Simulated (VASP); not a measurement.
Input of a VASP 6.6.1 run:

INCAR

```
SYSTEM = BeCdO2
PREC = Accurate ; ENCUT = 520
EDIFF = 1E-6 ; ISMEAR = 0
SIGMA = 0.03 ; LREAL = .False.
LASPH = .True. ; NELM = 120
ALGO = Normal ; ISIF = 3
LWAVE = .False. ; LCHARG = .False.
GGA = PE ; IBRION = 2
NSW = 90 ; EDIFFG = -0.01
KPAR = 4
```

Contents of KPOINTS:

```
regular mesh
0
Gamma
  6 6 4
  0 0 0
```

File POSCAR:

```
BeCdO2
1.0
    5.0750908400      0.0000000000      0.0000000000
   -2.5375454200      4.3951575900      0.0000000000
    0.0000000000      0.0000000000      5.7430000000
Be Cd O
3 3 6
Direct
    0.4335076500      0.0000000000      0.8333333300
    0.5664923500      0.5664923500      0.5000000000
    0.0000000000      0.4335076500      0.1666666700
    0.6635486400      0.6635486400      0.0000000000
    0.3364513600      0.0000000000      0.3333333300
    0.0000000000      0.3364513600      0.6666666700
    0.4198583500      0.2906736600      0.7154797100
    0.1291846900      0.7093263400      0.9511869500
    0.8708153100      0.5801416500      0.3821463800
    0.5801416500      0.8708153100      0.6178536200
    0.2906736600      0.4198583500      0.2845202900
    0.7093263400      0.1291846900      0.0488130500
```

Potentials or basis: VASP PAW PBE potentials, release 64 (Be, Cd, O).

Run with:

```sh
$ cat potpaw_PBE.64/Be/POTCAR potpaw_PBE.64/Cd/POTCAR potpaw_PBE.64/O/POTCAR > POTCAR
$ mpirun -np 4 vasp_std > vasp.out
```

(1) Estimate the space group after relaxing (to 0.05 Å).

(2) What does it give for the relaxed volume?

Answers

(1) P3_121 (No. 152).

(2) 10.66 Å³/atom.

Timing: the PBE cell relaxation behind this (12 atoms in its input) took 1.8 min (wall time) on 4 MPI ranks of Intel Xeon Platinum 8559C (Emerald Rapids). The host was shared, so the time is rough.
